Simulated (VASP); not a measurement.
Computed with PBE GGA with D4 dispersion, VASP's PBE PAW potentials (set 64) (plane waves; VASP).

VASP input:

INCAR:
```
SYSTEM = Ge
PREC = Accurate
ENCUT = 520
EDIFF = 1E-7
NELM = 100
ALGO = Normal
LREAL = .FALSE.
LASPH = .TRUE.
ISMEAR = -5
GGA = PE
IVDW = 13
LMAXMIX = 4
LWAVE = .FALSE.
LCHARG = .TRUE.
LORBIT = 11
NEDOS = 601
ISIF = 2
```

**POSCAR**
```
Ge
1
    0.0000000000     2.8457672072     2.8457672072
    2.8457672072     0.0000000000     2.8457672072
    2.8457672072     2.8457672072     0.0000000000
Ge
2
Direct
  0.0000000000   0.0000000000   0.0000000000
  0.2500000000   0.2500000000   0.2500000000
```

### KPOINTS
```
Regular mesh
0
G
12 12 12
```

POTCAR, in this order: Ge_d (PBE.64 set). Program: vasp_std.

What VASP printed:

OUTCAR:
```
 ion  position               nearest neighbor table
   1  0.000  0.000  0.000-   2 2.46   2 2.46   2 2.46   2 2.46
   2  0.250  0.250  0.250-   1 2.46   1 2.46   1 2.46   1 2.46
  LATTYP: Found a face centered cubic cell.
 ALAT       =     5.6915344144
 Subroutine PRICEL returns:
 Original cell was already a primitive cell.
 Subroutine GETGRP returns: Found 48 space group operations
The static configuration has the point symmetry T_d .
 The point group associated with its full space group is O_h .
The dynamic configuration has the point symmetry T_d .
 Subroutine INISYM returns: Found 48 space group operations
 Subroutine IBZKPT returns following result:
 Found     72 irreducible k-points:

 Following reciprocal coordinates:
            Coordinates               Weight
  0.000000  0.000000  0.000000      1.000000
  0.083333  0.000000  0.000000      8.000000
  0.166667  0.000000  0.000000      8.000000
  0.250000  0.000000  0.000000      8.000000
  0.333333  0.000000  0.000000      8.000000
  0.416667  0.000000  0.000000      8.000000
  0.500000  0.000000  0.000000      4.000000
  0.083333  0.083333  0.000000      6.000000
  0.166667  0.083333  0.000000     24.000000
  0.250000  0.083333  0.000000     24.000000
  0.333333  0.083333  0.000000     24.000000
  0.416667  0.083333  0.000000     24.000000
  0.500000  0.083333  0.000000     24.000000
 -0.416667  0.083333  0.000000     24.000000
 -0.333333  0.083333  0.000000     24.000000
 -0.250000  0.083333  0.000000     24.000000
 -0.166667  0.083333  0.000000     24.000000
 -0.083333  0.083333  0.000000     12.000000
  0.166667  0.166667  0.000000      6.000000
  0.250000  0.166667  0.000000     24.000000
  0.333333  0.166667  0.000000     24.000000
  0.416667  0.166667  0.000000     24.000000
  0.500000  0.166667  0.000000     24.000000
...
```

File OSZICAR:
```
       N       E                     dE             d eps       ncg     rms          rms(c)
DAV:   1     0.163375681012E+03    0.16338E+03   -0.15573E+04  2618   0.422E+03
DAV:   2     0.118069836656E+02   -0.15157E+03   -0.14934E+03  2592   0.535E+02
DAV:   3    -0.846184907516E+01   -0.20269E+02   -0.20116E+02  2836   0.147E+02
DAV:   4    -0.909545370453E+01   -0.63360E+00   -0.63275E+00  2978   0.298E+01
DAV:   5    -0.910588147491E+01   -0.10428E-01   -0.10427E-01  2872   0.399E+00    0.313E+00
DAV:   6    -0.905337459089E+01    0.52507E-01   -0.22364E-02  2798   0.165E+00    0.187E+00
DAV:   7    -0.902218080277E+01    0.31194E-01   -0.55466E-02  2736   0.235E+00    0.157E-01
DAV:   8    -0.902393647976E+01   -0.17557E-02   -0.69017E-03  2998   0.128E+00    0.583E-02
DAV:   9    -0.902393450699E+01    0.19728E-05   -0.24029E-04  3326   0.308E-01    0.191E-02
DAV:  10    -0.902396217804E+01   -0.27671E-04   -0.11085E-04  2914   0.171E-01    0.607E-03
DAV:  11    -0.902396346917E+01   -0.12911E-05   -0.12078E-05  3212   0.671E-02    0.185E-03
DAV:  12    -0.902396369876E+01   -0.22958E-06   -0.68534E-07  2786   0.120E-02    0.183E-04
DAV:  13    -0.902396364769E+01    0.51064E-07   -0.29796E-08  1690   0.259E-03
   1 F= -.96663467E+01 E0= -.96663467E+01  d E =0.000000E+00
```

### OUTCAR
```
------------------------ aborting loop because EDIFF is reached ----------------------------------------
  Edisp (eV):   -0.64238
  FORCE on cell =-STRESS in cart. coord.  units (eV):
  Direction    XX          YY          ZZ          XY          YZ          ZX
  --------------------------------------------------------------------------------------
  Total       0.01957     0.01957     0.01957     0.00000     0.00000    -0.00000
  in kB       0.68024     0.68024     0.68024     0.00000     0.00000    -0.00000
  external pressure =        0.68 kB  Pullay stress =        0.00 kB
  volume of cell :       46.09
      direct lattice vectors                 reciprocal lattice vectors
     0.000000000  2.845767207  2.845767207    -0.175699544  0.175699544  0.175699544
     2.845767207  0.000000000  2.845767207     0.175699544 -0.175699544  0.175699544
     2.845767207  2.845767207  0.000000000     0.175699544  0.175699544 -0.175699544
 POSITION                                       TOTAL-FORCE (eV/Angst)
 -----------------------------------------------------------------------------------
      0.00000      0.00000      0.00000         0.000000      0.000000      0.000000
      1.42288      1.42288      1.42288        -0.000000     -0.000000     -0.000000
 -----------------------------------------------------------------------------------
    total drift:                                0.000000      0.000000      0.000000
  FREE ENERGIE OF THE ION-ELECTRON SYSTEM (eV)
  ---------------------------------------------------
  free  energy   TOTEN  =        -9.6663466775 eV

  energy  without entropy=       -9.6663466775  energy(sigma->0) =       -9.66634668

 total charge

# of ion       s       p       d       tot
------------------------------------------
    1        1.132   1.246  10.021  12.398
    2        1.132   1.246  10.021  12.398
--------------------------------------------------
tot          2.263   2.491  20.042  24.797
```
(Selected blocks of OUTCAR.)

File OUTCAR:
```
 val. band max:        4.8198320044   @ k =   0.0000   0.0000   0.0000

 cond. band min:       4.8198320831   @ k =   0.0000   0.0000   0.0000


 Fermi energy:         4.8199426842

 k-point     1 :       0.0000    0.0000    0.0000
  band No.  band energies     occupation
      1     -19.9708      2.00000
      2     -19.9708      2.00000
      3     -19.9708      2.00000
      4     -19.9360      2.00000
      5     -19.9360      2.00000
      6     -19.7348      2.00000
      7     -19.7348      2.00000
      8     -19.7348      2.00000
      9     -19.7229      2.00000
     10     -19.7229      2.00000
     11      -7.8172      2.00000
     12       4.6922      2.00000
     13       4.8198      2.00000
     14       4.8198      2.00000
     15       4.8198      0.00000
     16       7.3668      0.00000
     17       7.3668      0.00000
     18       7.3668      0.00000

 k-point     2 :       0.0833    0.0000    0.0000
  band No.  band energies     occupation
      1     -19.9748      2.00000
      2     -19.9748      2.00000
      3     -19.9697      2.00000
      4     -19.9305      2.00000
      5     -19.9305      2.00000
      6     -19.7415      2.00000
      7     -19.7415      2.00000
      8     -19.7361      2.00000
      9     -19.7170      2.00000
     10     -19.7170      2.00000
     11      -7.7338      2.00000
     12       3.2415      2.00000
     13       4.6572      2.00000
     14       4.6572      2.00000
     15       5.6979     -0.00000
     16       7.5847      0.00000
     17       7.5847      0.00000
     18       7.7393      0.00000

 k-point     3 :       0.1667    0.0000    0.0000
  band No.  band energies     occupation
      1     -19.9821      2.00000
      2     -19.9821      2.00000
      3     -19.9666      2.00000
      4     -19.9194      2.00000
      5     -19.9194      2.00000
      6     -19.7514      2.00000
      7     -19.7514      2.00000
      8     -19.7396      2.00000
      9     -19.7091      2.00000
...
```

The valence and conduction bands touch at Γ here. This zero gap is a failure of PBE: real Ge is a semiconductor.

The compound is Ge in the diamond structure. It was relaxed first.
